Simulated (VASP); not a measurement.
These are PBEsol GGA, VASP's PBE PAW potentials (set 64) (plane waves; VASP) values and carry that method's errors. Each cell was relaxed at this level.

Question: Which of these has an unstable (imaginary) mode at Γ?
A) Mg3ZnO4, P4/mmm (123)
B) CuNi, Cmmm (65)
C) MgO, Fm-3m (225)
D) CoAl, Pm-3m (221)

Answer: B, CuNi, Cmmm (65). Its optical Γ-point modes are 69i, 181, 291 cm⁻¹. This ordered cell is hypothetical: real Cu–Ni alloys are fcc solid solutions. Its run started spin-polarised and ended without moments.
